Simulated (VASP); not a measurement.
# BaNi2P2 with PBEsol + U: from relaxation to properties, part 10 of 13

Aim: relax BaNi2P2, then compute properties on the relaxed cell. Left out of this account: 1 further run (bands with PBEsol + U: it shows nothing beyond the runs told). The start is a computed cell from the Materials Project.

VASP 6.6.1, plane waves and PAW; the level of theory is named at each step.

Still holding for the runs below: This run allows spin, but its moments start at zero, where symmetry between the spins tends to hold them, although Ni can carry a moment. A U on the itinerant d states of such a compound is hard to justify; it moves the bands at the Fermi level.

So far. Step 10 (Single point with fields (PBEsol + U)): In this run the pressure is 0.04 GPa, small enough to go on. Step 11 (Bands along the symmetry lines (PBEsol + U)): There is no gap at this level.

## (12) Density of states (PBEsol + U)

Level of this step: PBEsol, DFT+U (Ni d 3 eV), zero-moment start; plane waves and PAW (Ba_sv, Ni, P) (VASP).

A density of states needs more k-points than a total energy; ISMEAR = -5 takes tetrahedra, and LORBIT projects the states on the PAW spheres. The mesh is finer than in the run before.

The input, INCAR:

```
SYSTEM = BaNi2P2
PREC = Accurate
ENCUT = 400
EDIFF = 1E-06
NELM = 100
ISMEAR = -5
SIGMA = 0.05
LREAL = .FALSE.
ALGO = Normal
GGA = PS
NBANDS = 37
ISPIN = 2
MAGMOM = -0 -0 -0 -0 -0
LDAU = .TRUE.
LDAUTYPE = 2
LDAUL = -1 2 -1
LDAUU = 0 3 0
LDAUJ = 0 0 0
LDAUPRINT = 1
LASPH = .TRUE.
LMAXMIX = 4
LORBIT = 11
LWAVE = .FALSE.
LCHARG = .FALSE.
KPAR = 8
NEDOS = 2001
```

The input, POSCAR:

```
BaNi2P2
1.0
   -3.8973107115      0.0000000000      0.0000000000
    0.0000000000      3.8973107115      0.0000000000
    1.9486553558     -1.9486553558     -5.8078094482
Ba Ni P
1 2 2
Direct
    0.0000000000      0.0000000000      0.0000000000
    0.7500000000      0.2500000000      0.5000000000
    0.2500000000      0.7500000000      0.5000000000
    0.3373467814      0.3373467814      0.6746935628
    0.6626532186      0.6626532186      0.3253064372
```

The input, KPOINTS:

```
Automatic mesh
0
Gamma
9 9 9
0 0 0
```

Potentials, in the order of the species: Ba_sv, Ni and P (PBE family, release 64).

The run is started by

```bash
$ mpirun -np 8 vasp_std
```

The log of the run:

```text
[... set-up lines as in an earlier step ...]
 entering main loop
       N       E                     dE             d eps       ncg     rms          rms(c)
DAV:   1     0.259281862839E+03    0.25928E+03   -0.14363E+04 11100   0.943E+02
DAV:   2    -0.550738231391E+01   -0.26479E+03   -0.24574E+03 11560   0.245E+02
DAV:   3    -0.283693274913E+02   -0.22862E+02   -0.22154E+02 13187   0.816E+01
DAV:   4    -0.290518072560E+02   -0.68248E+00   -0.67892E+00 14513   0.132E+01
DAV:   5    -0.290696658049E+02   -0.17859E-01   -0.17844E-01 14033   0.205E+00    0.207E+01
DAV:   6    -0.346770508003E+02   -0.56074E+01   -0.50904E+01 13339   0.956E+01    0.265E+01
DAV:   7    -0.266143301046E+02    0.80627E+01   -0.14797E+01 14015   0.611E+01    0.552E+00
DAV:   8    -0.264939794245E+02    0.12035E+00   -0.18194E+00 16237   0.150E+01    0.380E+00
DAV:   9    -0.264420664149E+02    0.51913E-01   -0.36642E-01 16652   0.635E+00    0.721E-01
DAV:  10    -0.264426988612E+02   -0.63245E-03   -0.20596E-02 12982   0.709E-01    0.353E-01
DAV:  11    -0.264428501038E+02   -0.15124E-03   -0.14744E-03 14082   0.206E-01    0.168E-01
DAV:  12    -0.264429136313E+02   -0.63528E-04   -0.31033E-04 13723   0.100E-01    0.602E-02
DAV:  13    -0.264429139949E+02   -0.36362E-06   -0.20906E-05 13857   0.321E-02    0.341E-02
DAV:  14    -0.264429179726E+02   -0.39776E-05   -0.47314E-06 15827   0.215E-02    0.132E-02
DAV:  15    -0.264429192230E+02   -0.12504E-05   -0.20901E-06  9629   0.857E-03    0.580E-03
DAV:  16    -0.264429176968E+02    0.15261E-05   -0.47004E-07  7165   0.675E-03    0.152E-03
DAV:  17    -0.264429177447E+02   -0.47857E-07   -0.83360E-08  6890   0.220E-03
   1 F= -.26442918E+02 E0= -.26442918E+02  d E =0.000000E+00  mag=     0.0000
 -----------------------------------------------------------------------------
|                                                                             |
|           W    W    AA    RRRRR   N    N  II  N    N   GGGG   !!!           |
|           W    W   A  A   R    R  NN   N  II  NN   N  G    G  !!!           |
|           W    W  A    A  R    R  N N  N  II  N N  N  G       !!!           |
|           W WW W  AAAAAA  RRRRR   N  N N  II  N  N N  G  GGG   !            |
|           WW  WW  A    A  R   R   N   NN  II  N   NN  G    G                |
|           W    W  A    A  R    R  N    N  II  N    N   GGGG   !!!           |
|                                                                             |
|     Tetrahedron method does not include variations of the Fermi             |
|     occupations, so forces and stress will be inaccurate. We suggest        |
|     using a different smearing scheme ISMEAR = 1 or 2 for metals in         |
|     relaxations.                                                            |
|                                                                             |
 -----------------------------------------------------------------------------
```

It took 69 s on 8 MPI ranks of AMD EPYC 7R43, shared host; peak memory 3 GiB; 8.1 min of CPU time.

Parts of OUTCAR (step 12):

```text
   k-points           NKPTS =     75   k-points in BZ     NKDIM =     75   number of bands    NBANDS=     37

   NELECT =      40.0000    total number of electrons

atom =   2  type =  2  l = 2

 onsite density matrix

spin component  1

  0.9110 -0.0000 -0.0000  0.0000 -0.0000
 -0.0000  0.8615  0.0000 -0.0000 -0.0000
 -0.0000  0.0000  0.8818 -0.0000 -0.0000
  0.0000 -0.0000 -0.0000  0.8615 -0.0000
 -0.0000 -0.0000 -0.0000 -0.0000  0.8151

spin component  2

 occupancies and eigenvectors

  o =  0.8151  v =  0.0000  0.0000  0.0000  0.0000  0.0000  0.0000  0.0000  0.0000  0.0000  1.0000      0.0000  0.0000  0.0000  0.0000  0.0000  0.0000  0.0000  0.0000  0.0000  0.0000
  o =  0.8151  v =  0.0000  0.0000 -0.0000  0.0000  1.0000  0.0000  0.0000  0.0000  0.0000  0.0000      0.0000  0.0000  0.0000  0.0000  0.0000  0.0000  0.0000  0.0000  0.0000  0.0000
  o =  0.8615  v =  0.0000  0.0000  0.0000  0.0000  0.0000  0.0000 -0.4282 -0.0000 -0.9037  0.0000      0.0000  0.0000  0.0000  0.0000  0.0000  0.0000  0.0000  0.0000  0.0000  0.0000
  o =  0.8615  v =  0.0000  0.0000  0.0000  0.0000  0.0000 -0.0000 -0.9037  0.0000  0.4282  0.0000      0.0000  0.0000  0.0000  0.0000  0.0000  0.0000  0.0000  0.0000  0.0000  0.0000
  o =  0.8615  v =  0.0000 -0.4037 -0.0000 -0.9149  0.0000  0.0000  0.0000  0.0000  0.0000  0.0000      0.0000  0.0000  0.0000  0.0000  0.0000  0.0000  0.0000  0.0000  0.0000  0.0000
  o =  0.8615  v = -0.0000 -0.9149  0.0000  0.4037  0.0000  0.0000  0.0000  0.0000  0.0000  0.0000      0.0000  0.0000  0.0000  0.0000  0.0000  0.0000  0.0000  0.0000  0.0000  0.0000
  o =  0.8818  v =  0.0000  0.0000  0.0000  0.0000  0.0000  0.0000  0.0000  1.0000 -0.0000 -0.0000      0.0000  0.0000  0.0000  0.0000  0.0000  0.0000  0.0000  0.0000  0.0000  0.0000
  o =  0.8818  v =  0.0000  0.0000  1.0000 -0.0000  0.0000  0.0000  0.0000  0.0000  0.0000  0.0000      0.0000  0.0000  0.0000  0.0000  0.0000  0.0000  0.0000  0.0000  0.0000  0.0000
  o =  0.9110  v =  0.0000  0.0000  0.0000  0.0000  0.0000  1.0000 -0.0000 -0.0000  0.0000 -0.0000      0.0000  0.0000  0.0000  0.0000  0.0000  0.0000  0.0000  0.0000  0.0000  0.0000
  o =  0.9110  v =  1.0000 -0.0000 -0.0000  0.0000 -0.0000  0.0000  0.0000  0.0000  0.0000  0.0000      0.0000  0.0000  0.0000  0.0000  0.0000  0.0000  0.0000  0.0000  0.0000  0.0000

atom =   3  type =  2  l = 2

 onsite density matrix

spin component  1

  0.9110 -0.0000 -0.0000  0.0000  0.0000
 -0.0000  0.8615  0.0000 -0.0000 -0.0000
 -0.0000  0.0000  0.8818 -0.0000  0.0000
  0.0000 -0.0000 -0.0000  0.8615 -0.0000
  0.0000 -0.0000  0.0000 -0.0000  0.8151

spin component  2

 occupancies and eigenvectors

  o =  0.8151  v =  0.0000  0.0000  0.0000  0.0000  0.0000  0.0000 -0.0000 -0.0000 -0.0000 -1.0000      0.0000  0.0000  0.0000  0.0000  0.0000  0.0000  0.0000  0.0000  0.0000  0.0000
  o =  0.8151  v =  0.0000 -0.0000 -0.0000 -0.0000 -1.0000  0.0000  0.0000  0.0000  0.0000  0.0000      0.0000  0.0000  0.0000  0.0000  0.0000  0.0000  0.0000  0.0000  0.0000  0.0000
  o =  0.8615  v =  0.0000  0.0000  0.0000  0.0000  0.0000 -0.0000 -0.8337  0.0000  0.5522  0.0000      0.0000  0.0000  0.0000  0.0000  0.0000  0.0000  0.0000  0.0000  0.0000  0.0000
  o =  0.8615  v =  0.0000  0.0000  0.0000  0.0000  0.0000 -0.0000  0.5522  0.0000  0.8337 -0.0000      0.0000  0.0000  0.0000  0.0000  0.0000  0.0000  0.0000  0.0000  0.0000  0.0000
  o =  0.8615  v = -0.0000 -0.8858  0.0000  0.4640  0.0000  0.0000  0.0000  0.0000  0.0000  0.0000      0.0000  0.0000  0.0000  0.0000  0.0000  0.0000  0.0000  0.0000  0.0000  0.0000
  o =  0.8615  v = -0.0000  0.4640  0.0000  0.8858 -0.0000  0.0000  0.0000  0.0000  0.0000  0.0000      0.0000  0.0000  0.0000  0.0000  0.0000  0.0000  0.0000  0.0000  0.0000  0.0000
  o =  0.8818  v =  0.0000  0.0000  0.0000  0.0000  0.0000  0.0000  0.0000  1.0000 -0.0000 -0.0000      0.0000  0.0000  0.0000  0.0000  0.0000  0.0000  0.0000  0.0000  0.0000  0.0000
  o =  0.8818  v =  0.0000  0.0000  1.0000 -0.0000 -0.0000  0.0000  0.0000  0.0000  0.0000  0.0000      0.0000  0.0000  0.0000  0.0000  0.0000  0.0000  0.0000  0.0000  0.0000  0.0000
  o =  0.9110  v =  0.0000  0.0000  0.0000  0.0000  0.0000  1.0000 -0.0000 -0.0000  0.0000  0.0000      0.0000  0.0000  0.0000  0.0000  0.0000  0.0000  0.0000  0.0000  0.0000  0.0000
  o =  0.9110  v =  1.0000 -0.0000 -0.0000  0.0000  0.0000  0.0000  0.0000  0.0000  0.0000  0.0000      0.0000  0.0000  0.0000  0.0000  0.0000  0.0000  0.0000  0.0000  0.0000  0.0000

 E-fermi :   6.5933

 spin component 1
 k-point     1 :       0.0000    0.0000    0.0000
  band No.  band energies     occupation
    ...
     15       4.4724      1.00000
     16       4.7818      1.00000
     17       4.9930      1.00000
     18       4.9930      1.00000
     19       5.0242      1.00000
     20       6.9680      0.00000
     21       8.5548      0.00000
     22       8.5548      0.00000
     23       9.4359      0.00000
     24       9.7442      0.00000
    ...

 k-point     2 :       0.1111    0.0000    0.0000
  band No.  band energies     occupation
    ...
     15       4.4093      1.00000
     16       4.7027      1.00000
     17       4.7856      1.00000
     18       4.8405      1.00000
     19       5.3844      1.00000
     20       6.9287     -0.01753
     21       8.3713      0.00000
     22       8.4241      0.00000
     23       9.1542      0.00000
     24      10.1501      0.00000
    ...

  Total       -0.0066765     -0.0066765     -0.1150086      0.0000000     -0.0000000      0.0000000
  in kB       -0.1212594     -0.1212594     -2.0888084      0.0000000     -0.0000000      0.0000000
  external PRESSURE =      -0.7771090 kB  Pullay stress =       0.0000000 kB

 POSITION                                       TOTAL-FORCE (eV/Angst)
 -----------------------------------------------------------------------------------
      0.00000      0.00000      0.00000         0.000000      0.000000      0.000000
     -1.94866     -0.00000     -2.90390        -0.000000     -0.000000      0.000000
      0.00000      1.94866     -2.90390         0.000000     -0.000000      0.000000
      0.00000     -0.00000     -3.91849         0.000000     -0.000000     -0.068290
     -1.94866      1.94866     -1.88932        -0.000000      0.000000      0.068290
 -----------------------------------------------------------------------------------
    total drift:                               -0.000000      0.000000     -0.000000

  FREE ENERGIE OF THE ION-ELECTRON SYSTEM (eV)
  ---------------------------------------------------
  free  energy   TOTEN  =       -26.4429177447 eV

  energy  without entropy=      -26.4429177447  energy(sigma->0) =      -26.44291774

 magnetization (x)
# of ion       s       p       d       tot
------------------------------------------
    1        0.000   0.000  -0.000   0.000
    2        0.000   0.000   0.000   0.000
    3        0.000   0.000   0.000   0.000
    4       -0.000  -0.000   0.000  -0.000
    5       -0.000  -0.000   0.000  -0.000
--------------------------------------------------
tot          0.000   0.000   0.000   0.000

[... 6 parts as in an earlier step ...]

[... 11 further parts left out ...]
```

With tetrahedra the forces and stress of a metal are not exact derivatives of the energy.

This step gave:

| Item | Value |
| --- | --- |
| SCF cycles | 17 |
| irreducible k-points | 75 |
| Fermi energy | 6.593 eV |
| pressure | -0.07771 GPa |
| DOS at the Fermi level | 3.170 states/eV/cell |

The density of states has structure finer than the step of the table below, so its rows give means over 0.5 eV, whole bins alone (the curve runs from -12.0 to 4.01 eV). Peaks (eV: height): total -4.08: 13.1, -3.81: 13.2, -2.51: 12.7, -2.30: 14.8; Ni d -4.08: 6.88, -3.81: 6.48, -2.51: 11.2, -2.30: 13.1; P p -5.11: 0.883, -4.43: 1.12, -4.08: 2.34, -3.81: 2.08; Ni p -10.46: 0.475, -4.08: 0.690, -3.81: 0.79, -0.17: 0.220; Ba d -4.08: 0.144, 0.38: 0.422, 3.87: 0.982.

States under -12.0 eV and over 4.0 eV are left out; both spin channels agree and are summed. The density of states by energy, zero at the Fermi level; means over each step; 7 of 8 lines; values in states/eV/cell:

```csv
energy (eV),total,Ni d,P p,Ni p,Ba d,Ni s,Ba p
-11.5,1.23,0.0288,0.0144,0.0300,0.00192,0.162,0.297
-11.0,2.12,0.0889,0.0186,0.122,0.00838,0.187,0.211
-10.5,3.95,0.341,0.0188,0.291,0.0117,0.0761,0.240
-10.0,0.403,0.0545,0.00180,0.0206,6.8e-4,0.00120,0.0303
-9.5,0,0,0,0,0,0,0
-9.0,0,0,0,0,0,0,0
-8.5,0,0,0,0,0,0,0
-8.0,0,0,0,0,0,0,0
-7.5,0,0,0,0,0,0,0
-7.0,0,0,0,0,0,0,0
-6.5,0.135,0.0285,0.0256,8.4e-4,0.00232,0.0314,9.1e-4
-6.0,1.53,0.377,0.286,0.0224,0.0167,0.301,0.0183
-5.5,2.65,0.694,0.500,0.0945,0.0245,0.353,0.0311
-5.0,3.03,0.902,0.568,0.127,0.0253,0.253,0.0500
-4.5,3.88,2.04,0.649,0.157,0.0309,0.0537,0.0303
-4.0,10.6,5.43,1.78,0.582,0.103,0.0475,0.124
-3.5,4.40,2.42,0.494,0.265,0.0489,0.00707,0.0693
-3.0,3.87,3.20,0.0665,0.0275,0.0320,0.0131,0.0307
-2.5,10.4,9.19,0.0907,0.0521,0.0690,0.0384,0.0274
-2.0,4.88,3.76,0.195,0.0888,0.0691,0.0404,0.0190
-1.5,2.28,1.40,0.181,0.0492,0.0534,0.0652,0.00939
-1.0,3.75,2.41,0.316,0.132,0.0750,0.118,0.0211
-0.5,2.86,1.38,0.339,0.170,0.107,0.0520,0.0303
0.0,3.27,1.23,0.431,0.205,0.230,0.0269,0.0331
0.5,2.61,0.810,0.400,0.159,0.238,0.0213,0.0187
1.0,2.01,0.628,0.390,0.112,0.137,0.0195,0.0121
1.5,1.37,0.422,0.289,0.0643,0.109,0.00930,0.00617
2.0,1.24,0.309,0.218,0.0473,0.200,0.00677,0.00489
2.5,1.37,0.247,0.150,0.0352,0.363,0.0121,0.00771
3.0,1.63,0.219,0.102,0.0453,0.490,0.0365,0.0133
3.5,2.38,0.221,0.0930,0.103,0.695,0.105,0.0190
```

Force by atom:

| atom | x (eV/Å) | y (eV/Å) | z (eV/Å) | size |
| --- | --- | --- | --- | --- |
| Ba1 | 0.0000 | 0.0000 | 0.0000 | 0.0000 |
| Ni2 | 0.0000 | 0.0000 | 0.0000 | 0.0000 |
| Ni3 | 0.0000 | 0.0000 | 0.0000 | 0.0000 |
| P4 | 0.0000 | 0.0000 | -0.0683 | 0.0683 |
| P5 | 0.0000 | 0.0000 | 0.0683 | 0.0683 |

The finer mesh and the other smearing move the Fermi level by +0.06 eV from the 6×6×6 run, one measure of the sampling error in the zero of the bands above. Of the states within 0.3 eV of the Fermi level, the largest shares in the PAW spheres are Ni d 38 %, P p 13 % and Ba d 7 %. The rest lies in smaller channels or between the spheres.

[end of part 10 of 13]

[Lines on the potential files, build, host, timing and source positions are cut from VASP's logs without a mark.]

[Logs are printed without paths, hosts, clocks, repeated set-up lines and the standing remarks that a program may print on its own settings, such as how far it seeks lower states.]

[Hosts, paths, dates, database ids (printed as entryN), source tags and the programs' standing remarks are cut or masked in the printed files.]

[A measured line is paired with the nearest computed mode of its activity, which favours agreement.]

[In band tables of VASP the shares of atoms and orbitals are scaled to a sum of 1 inside the atoms' spheres.]
